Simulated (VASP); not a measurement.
Calculation: PBE GGA, VASP's PBE PAW potentials (set 64) (plane waves; VASP).

The input files of a VASP run:

KPOINTS:
```
Automatic
0
gamma
 11 11 6
```

File POSCAR:
```
Sc
1
    1.6550000000    -2.8665440000     0.0000000000
    1.6550000000     2.8665440000     0.0000000000
    0.0000000000     0.0000000000     5.2700000000
Sc
2
Direct
  0.3333330000   0.6666670000   0.2500000000
  0.6666670000   0.3333330000   0.7500000000
```

### INCAR
```
SYSTEM = Sc
PREC = Accurate; ENCUT = 400; LREAL = F
LASPH = T
EDIFF = 1E-6; NELM = 100; ALGO = VeryFast
LMAXMIX = 4
ISMEAR = 1; SIGMA = 0.1
GGA = PE
ISIF = 2
LWAVE = F; LCHARG = F
```

POTCAR, in this order: Sc_sv (PBE.64 set). Program: vasp_std.

What VASP printed:

OUTCAR:
```
 ion  position               nearest neighbor table
   1  0.333  0.667  0.250-   2 3.26   2 3.26   2 3.26   2 3.26   2 3.26   2 3.26
   2  0.667  0.333  0.750-   1 3.26   1 3.26   1 3.26   1 3.26   1 3.26   1 3.26
  LATTYP: Found a hexagonal cell.
 ALAT       =     3.3099999251
 C/A-ratio  =     1.5921450511
 Subroutine PRICEL returns:
 Original cell was already a primitive cell.
 Subroutine GETGRP returns: Found 24 space group operations
The static configuration has the point symmetry D_3d.
 The point group associated with its full space group is D_6h.
The dynamic configuration has the point symmetry D_3d.
 Subroutine INISYM returns: Found 24 space group operations
 Subroutine IBZKPT returns following result:
 Found     64 irreducible k-points:

 Following reciprocal coordinates:
            Coordinates               Weight
  0.000000  0.000000  0.000000      1.000000
  0.090909  0.000000  0.000000      6.000000
  0.181818  0.000000  0.000000      6.000000
  0.272727  0.000000  0.000000      6.000000
  0.363636  0.000000  0.000000      6.000000
  0.454545  0.000000  0.000000      6.000000
  0.090909  0.090909  0.000000      6.000000
  0.181818  0.090909  0.000000     12.000000
  0.272727  0.090909  0.000000     12.000000
  0.363636  0.090909  0.000000     12.000000
  0.454545  0.090909  0.000000      6.000000
  0.181818  0.181818  0.000000      6.000000
  0.272727  0.181818  0.000000     12.000000
  0.363636  0.181818  0.000000     12.000000
  0.272727  0.272727  0.000000      6.000000
  0.363636  0.272727  0.000000      6.000000
  0.000000  0.000000  0.166667      2.000000
  0.090909  0.000000  0.166667     12.000000
  0.181818  0.000000  0.166667     12.000000
  0.272727  0.000000  0.166667     12.000000
  0.363636  0.000000  0.166667     12.000000
  0.454545  0.000000  0.166667     12.000000
...
```

OSZICAR:
```
...
RMM:  12     0.232048111840E+03   -0.28735E+01   -0.23446E+01  3777   0.521E+01    0.278E+01
RMM:  13     0.250293724476E+03    0.18246E+02   -0.97214E+01  3643   0.149E+02    0.941E+00
RMM:  14     0.249511912876E+03   -0.78181E+00   -0.78786E+00  3544   0.450E+01    0.277E+00
RMM:  15     0.249114304014E+03   -0.39761E+00   -0.33144E+00  3742   0.204E+01    0.224E+00
RMM:  16     0.248945351827E+03   -0.16895E+00   -0.14602E+00  3506   0.171E+01    0.205E+00
RMM:  17     0.248854208629E+03   -0.91143E-01   -0.11810E+00  3773   0.103E+01    0.406E-01
RMM:  18     0.248753880757E+03   -0.10033E+00   -0.90154E-01  3794   0.685E+00    0.861E-02
RMM:  19     0.248696457307E+03   -0.57423E-01   -0.51102E-01  3801   0.478E+00    0.158E-01
RMM:  20     0.248649295191E+03   -0.47162E-01   -0.44819E-01  3815   0.366E+00    0.211E-01
RMM:  21     0.248619331807E+03   -0.29963E-01   -0.28546E-01  3817   0.280E+00    0.243E-01
RMM:  22     0.248590758212E+03   -0.28574E-01   -0.26950E-01  3812   0.230E+00    0.403E-01
RMM:  23     0.248574045873E+03   -0.16712E-01   -0.19392E-01  3528   0.273E+00    0.111E-01
RMM:  24     0.248555360774E+03   -0.18685E-01   -0.17517E-01  3775   0.191E+00    0.240E-01
RMM:  25     0.248542814964E+03   -0.12546E-01   -0.12139E-01  3814   0.135E+00    0.241E-01
RMM:  26     0.248530138281E+03   -0.12677E-01   -0.11579E-01  3800   0.120E+00    0.275E-01
RMM:  27     0.248521548369E+03   -0.85899E-02   -0.86395E-02  3797   0.104E+00    0.263E-01
RMM:  28     0.248512918354E+03   -0.86300E-02   -0.86880E-02  3750   0.974E-01    0.247E-01
RMM:  29     0.248506781511E+03   -0.61368E-02   -0.61554E-02  3794   0.868E-01    0.233E-01
RMM:  30     0.248500542200E+03   -0.62393E-02   -0.62906E-02  3751   0.829E-01    0.225E-01
RMM:  31     0.248496920119E+03   -0.36221E-02   -0.55676E-02  3691   0.147E+00    0.558E-02
RMM:  32     0.248492236718E+03   -0.46834E-02   -0.46798E-02  3757   0.832E-01    0.518E-02
RMM:  33     0.248488949387E+03   -0.32873E-02   -0.32153E-02  3789   0.700E-01    0.767E-02
RMM:  34     0.248485412087E+03   -0.35373E-02   -0.35174E-02  3767   0.628E-01    0.778E-02
RMM:  35     0.248482915698E+03   -0.24964E-02   -0.24706E-02  3736   0.595E-01    0.817E-02
RMM:  36     0.248480165660E+03   -0.27500E-02   -0.26598E-02  3684   0.592E-01    0.100E-01
RMM:  37     0.248478330473E+03   -0.18352E-02   -0.18297E-02  3685   0.537E-01    0.101E-01
RMM:  38     0.248476423459E+03   -0.19070E-02   -0.19014E-02  3591   0.518E-01    0.103E-01
RMM:  39     0.248474910486E+03   -0.15130E-02   -0.15004E-02  3507   0.493E-01    0.106E-01
RMM:  40     0.248473414004E+03   -0.14965E-02   -0.14751E-02  3505   0.478E-01    0.112E-01
RMM:  41     0.248472206442E+03   -0.12076E-02   -0.12078E-02  3344   0.463E-01    0.113E-01
RMM:  42     0.248471063053E+03   -0.11434E-02   -0.11423E-02  3342   0.449E-01    0.116E-01
RMM:  43     0.248470054710E+03   -0.10083E-02   -0.10145E-02  3390   0.441E-01    0.114E-01
RMM:  44     0.248469226183E+03   -0.82853E-03   -0.84965E-03  3456   0.433E-01    0.113E-01
RMM:  45     0.248468362637E+03   -0.86355E-03   -0.85053E-03  3196   0.418E-01    0.116E-01
RMM:  46     0.248467614405E+03   -0.74823E-03   -0.72458E-03  3216   0.411E-01    0.123E-01
RMM:  47     0.248466901571E+03   -0.71283E-03   -0.74573E-03  3340   0.415E-01    0.120E-01
RMM:  48     0.248466583943E+03   -0.31763E-03   -0.42225E-03  3720   0.467E-01    0.108E-01
RMM:  49     0.248466028185E+03   -0.55576E-03   -0.62788E-03  3726   0.451E-01    0.950E-02
RMM:  50     0.248465782444E+03   -0.24574E-03   -0.26413E-03  3574   0.398E-01    0.961E-02
RMM:  51     0.248465206601E+03   -0.57584E-03   -0.55873E-03  3355   0.384E-01    0.102E-01
RMM:  52     0.248464827423E+03   -0.37918E-03   -0.33297E-03  3403   0.383E-01    0.117E-01
RMM:  53     0.248464348713E+03   -0.47871E-03   -0.45758E-03  3251   0.371E-01    0.125E-01
RMM:  54     0.248464053101E+03   -0.29561E-03   -0.29872E-03  3097   0.366E-01    0.129E-01
RMM:  55     0.248463666718E+03   -0.38638E-03   -0.38989E-03  3027   0.362E-01    0.131E-01
RMM:  56     0.248463411040E+03   -0.25568E-03   -0.25963E-03  2965   0.358E-01    0.134E-01
RMM:  57     0.248463067361E+03   -0.34368E-03   -0.33506E-03  3038   0.357E-01    0.139E-01
RMM:  58     0.248462835468E+03   -0.23189E-03   -0.21217E-03  3031   0.352E-01    0.148E-01
RMM:  59     0.248462528761E+03   -0.30671E-03   -0.31795E-03  3200   0.352E-01    0.153E-01
RMM:  60     0.248462347507E+03   -0.18125E-03   -0.13349E-03  3480   0.352E-01    0.166E-01
RMM:  61     0.248462028406E+03   -0.31910E-03   -0.29627E-03  3091   0.342E-01    0.172E-01
RMM:  62     0.248461942122E+03   -0.86284E-04   -0.10923E-03  3098   0.341E-01    0.173E-01
RMM:  63     0.248461643186E+03   -0.29894E-03   -0.39782E-03  3717   0.422E-01    0.156E-01
RMM:  64     0.248461941861E+03    0.29868E-03    0.25752E-03  3624   0.358E-01    0.155E-01
RMM:  65     0.248461544586E+03   -0.39728E-03   -0.44411E-03  3594   0.352E-01    0.145E-01
RMM:  66     0.248461685814E+03    0.14123E-03    0.38496E-04  3620   0.364E-01    0.129E-01
RMM:  67     0.248461419017E+03   -0.26680E-03   -0.37094E-03  3673   0.370E-01    0.101E-01
RMM:  68     0.248461461496E+03    0.42479E-04   -0.22086E-04  3646   0.367E-01    0.844E-02
RMM:  69     0.248461177923E+03   -0.28357E-03   -0.31176E-03  3586   0.361E-01    0.736E-02
RMM:  70     0.248461193091E+03    0.15168E-04   -0.24135E-05  3519   0.357E-01    0.704E-02
RMM:  71     0.248460901518E+03   -0.29157E-03   -0.31667E-03  3521   0.360E-01    0.582E-02
RMM:  72     0.248460914939E+03    0.13420E-04   -0.71672E-05  3506   0.360E-01    0.507E-02
RMM:  73     0.248460689903E+03   -0.22504E-03   -0.24453E-03  3535   0.363E-01    0.383E-02
RMM:  74     0.248460708654E+03    0.18751E-04    0.65800E-05  3496   0.363E-01    0.310E-02
RMM:  75     0.248460540493E+03   -0.16816E-03   -0.17280E-03  3335   0.358E-01    0.272E-02
RMM:  76     0.248460546336E+03    0.58437E-05   -0.33414E-06  3458   0.361E-01    0.221E-02
RMM:  77     0.248460406281E+03   -0.14005E-03   -0.14589E-03  3444   0.364E-01    0.119E-02
RMM:  78     0.248460495052E+03    0.88771E-04    0.93398E-04  3209   0.354E-01    0.250E-02
RMM:  79     0.248460348265E+03   -0.14679E-03   -0.15155E-03  3322   0.357E-01    0.192E-02
RMM:  80     0.248460449435E+03    0.10117E-03    0.10026E-03  3228   0.352E-01    0.229E-02
RMM:  81     0.248460347848E+03   -0.10159E-03   -0.10701E-03  3418   0.357E-01    0.158E-02
RMM:  82     0.248460464432E+03    0.11658E-03    0.11510E-03  3217   0.351E-01    0.177E-02
RMM:  83     0.248460408105E+03   -0.56327E-04   -0.55804E-04  3186   0.349E-01    0.211E-02
RMM:  84     0.248460495471E+03    0.87366E-04    0.82811E-04  3308   0.354E-01    0.180E-02
RMM:  85     0.248460505663E+03    0.10192E-04    0.11193E-04  3111   0.346E-01    0.234E-02
RMM:  86     0.248460593396E+03    0.87733E-04    0.87488E-04  3028   0.344E-01    0.283E-02
RMM:  87     0.248460621797E+03    0.28401E-04    0.29773E-04  2992   0.343E-01    0.345E-02
RMM:  88     0.248460709967E+03    0.88170E-04    0.86309E-04  2995   0.343E-01    0.385E-02
RMM:  89     0.248460755715E+03    0.45747E-04    0.46146E-04  2927   0.340E-01    0.441E-02
RMM:  90     0.248460847647E+03    0.91933E-04    0.92469E-04  2897   0.338E-01    0.504E-02
RMM:  91     0.248460902359E+03    0.54712E-04    0.55845E-04  2772   0.337E-01    0.566E-02
RMM:  92     0.248460998252E+03    0.95893E-04    0.96321E-04  2820   0.336E-01    0.628E-02
RMM:  93     0.248461063210E+03    0.64958E-04    0.61706E-04  2840   0.336E-01    0.669E-02
RMM:  94     0.248461164859E+03    0.10165E-03    0.10070E-03  2826   0.334E-01    0.724E-02
RMM:  95     0.248461231034E+03    0.66175E-04    0.66949E-04  2838   0.334E-01    0.784E-02
RMM:  96     0.248461330930E+03    0.99896E-04    0.10075E-03  2731   0.330E-01    0.845E-02
RMM:  97     0.248461403942E+03    0.73012E-04    0.74022E-04  2650   0.329E-01    0.908E-02
RMM:  98     0.248461503825E+03    0.99883E-04    0.87919E-04  2905   0.331E-01    0.925E-02
RMM:  99     0.248461597210E+03    0.93385E-04    0.71418E-04  3132   0.335E-01    0.909E-02
RMM: 100     0.248461700922E+03    0.10371E-03    0.11650E-03  2811   0.330E-01
   1 F= 0.24846170E+03 E0= 0.24846189E+03  d E =-.569120E-03
```

OUTCAR:
```
------------------------ aborting loop EDIFF was not reached (unconverged)  ----------------------------
  FORCE on cell =-STRESS in cart. coord.  units (eV):
  Direction    XX          YY          ZZ          XY          YZ          ZX
  --------------------------------------------------------------------------------------
  Total       -8.9506400     -8.9506395     -8.9579384      0.0000000     -0.0000000      0.0000000
  in kB     -286.7922774   -286.7922601   -287.0261271      0.0000000     -0.0000000      0.0000000
  external PRESSURE =    -286.8702215 kB  Pullay stress =       0.0000000 kB
  volume of cell :       50.00
      direct lattice vectors                 reciprocal lattice vectors
     1.655000000 -2.866544000  0.000000000     0.302114804 -0.174426068  0.000000000
     1.655000000  2.866544000  0.000000000     0.302114804  0.174426068  0.000000000
     0.000000000  0.000000000  5.270000000     0.000000000  0.000000000  0.189753321
 POSITION                                       TOTAL-FORCE (eV/Angst)
 -----------------------------------------------------------------------------------
      1.65500      0.95552      1.31750         0.000000     -0.000000      0.000000
      1.65500     -0.95552      3.95250        -0.000000      0.000000      0.000000
 -----------------------------------------------------------------------------------
    total drift:                                0.000000      0.000352     -0.000028
  FREE ENERGIE OF THE ION-ELECTRON SYSTEM (eV)
  ---------------------------------------------------
  free  energy   TOTEN  =       248.4617009223 eV

  energy  without entropy=      248.4622700428  energy(sigma->0) =      248.46189063
```
(Selected blocks of OUTCAR.)

stdout:
```
...
RMM:  85     0.248460505663E+03    0.10192E-04    0.11193E-04  3111   0.346E-01    0.234E-02
RMM:  86     0.248460593396E+03    0.87733E-04    0.87488E-04  3028   0.344E-01    0.283E-02
RMM:  87     0.248460621797E+03    0.28401E-04    0.29773E-04  2992   0.343E-01    0.345E-02
WARNING in EDDRMM: call to ZHEGV failed, returncode =   6  3      6
RMM:  88     0.248460709967E+03    0.88170E-04    0.86309E-04  2995   0.343E-01    0.385E-02
RMM:  89     0.248460755715E+03    0.45747E-04    0.46146E-04  2927   0.340E-01    0.441E-02
RMM:  90     0.248460847647E+03    0.91933E-04    0.92469E-04  2897   0.338E-01    0.504E-02
RMM:  91     0.248460902359E+03    0.54712E-04    0.55845E-04  2772   0.337E-01    0.566E-02
RMM:  92     0.248460998252E+03    0.95893E-04    0.96321E-04  2820   0.336E-01    0.628E-02
RMM:  93     0.248461063210E+03    0.64958E-04    0.61706E-04  2840   0.336E-01    0.669E-02
RMM:  94     0.248461164859E+03    0.10165E-03    0.10070E-03  2826   0.334E-01    0.724E-02
WARNING in EDDRMM: call to ZHEGV failed, returncode =   6  3      9
WARNING in EDDRMM: call to ZHEGV failed, returncode =   8  4     12
RMM:  95     0.248461231034E+03    0.66175E-04    0.66949E-04  2838   0.334E-01    0.784E-02
RMM:  96     0.248461330930E+03    0.99896E-04    0.10075E-03  2731   0.330E-01    0.845E-02
RMM:  97     0.248461403942E+03    0.73012E-04    0.74022E-04  2650   0.329E-01    0.908E-02
RMM:  98     0.248461503825E+03    0.99883E-04    0.87919E-04  2905   0.331E-01    0.925E-02
RMM:  99     0.248461597210E+03    0.93385E-04    0.71418E-04  3132   0.335E-01    0.909E-02
WARNING in EDDRMM: call to ZHEGV failed, returncode =   8  4     12
RMM: 100     0.248461700922E+03    0.10371E-03    0.11650E-03  2811   0.330E-01

 -----------------------------------------------------------------------------
|                                                                             |
|           W    W    AA    RRRRR   N    N  II  N    N   GGGG   !!!           |
|           W    W   A  A   R    R  NN   N  II  NN   N  G    G  !!!           |
|           W    W  A    A  R    R  N N  N  II  N N  N  G       !!!           |
|           W WW W  AAAAAA  RRRRR   N  N N  II  N  N N  G  GGG   !            |
|           WW  WW  A    A  R   R   N   NN  II  N   NN  G    G                |
|           W    W  A    A  R    R  N    N  II  N    N   GGGG   !!!           |
|                                                                             |
|     The electronic self-consistency was not achieved in the given           |
|     number of steps (NELM). The forces and other quantities evaluated       |
|     might not be reliable so examine the results carefully. If you find     |
|     spurious results, we suggest increasing NELM, if you were close to      |
|     convergence or switching to a different ALGO or adjusting the           |
|     density mixing parameters otherwise.                                    |
|                                                                             |
 -----------------------------------------------------------------------------

   1 F= 0.24846170E+03 E0= 0.24846189E+03  d E =-.569120E-03
```

Convergence was not reached. The total energy hangs near +248 eV, whereas a bound crystal's is negative in VASP: the RMM-DIIS steps are stuck on wrong bands, so the energy and stress printed here are meaningless, however small the last changes look.

The compound is Sc in the hcp structure. The cell was not relaxed at this level. The run is one of a series of settings (ALGO = VeryFast against the base run), some of them coarse on purpose.
